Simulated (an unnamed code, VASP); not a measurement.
# Two plane-wave programs on Na2PtCl6

```xyz
9
Lattice="0.0000 4.7685 4.7685 4.7685 0.0000 4.7685 4.7685 4.7685 0.0000" Properties=species:S:1:pos:R:3 pbc="T T T"
Pt    0.0000    0.0000    0.0000
Na    2.3843    2.3843    2.3843
Na    7.1528    7.1528    7.1528
Cl    2.2412    4.7685    4.7685
Cl    4.7685    2.2412    4.7685
Cl    7.2958    4.7685    4.7685
Cl    4.7685    7.2958    4.7685
Cl    4.7685    4.7685    2.2412
Cl    4.7685    4.7685    7.2958
```

The cell was built by a generator and needn't be a form met in nature.

Alike in both runs: task single point; functional PBE; k mesh 3 × 3 × 3; occupations fermi-dirac, width 0.025 eV; no spin polarisation.

|  | VASP | unnamed code |
| --- | --- | --- |
| version | VASP 6.6.1 | unnamed code |
| potentials or method | VASP PAW PBE potentials, release 64 (Pt, Na_pv, Cl) | PAW plane waves |
| plane-wave cutoff (eV) | 520 | 420 |
| valence electrons in the cell | 66 | 78 |

The unnamed code gave:

```
gap on the k mesh at the Fermi level (eV) : 2.51
pressure (GPa)                            : 5.8
rms of the force components (eV/Å)        : 0.786
```

Question: Which values does VASP return?

Answer: gap on the k mesh at the Fermi level (eV): 2.51; pressure (GPa): 5.6; rms of the force components (eV/Å): 0.765.

Atom by atom the forces differ by 0.022 eV/Å (rms over components). The two sets of potentials don't hold the same shells in valence.

Caveats: spin-orbit coupling is left out, which moves the levels of the heavy elements; an odd mesh through Γ misses points on the zone boundary, where band edges often lie; forces of over 1 eV/Å show positions far from the minimum, so gaps and moduli don't describe the material at rest.
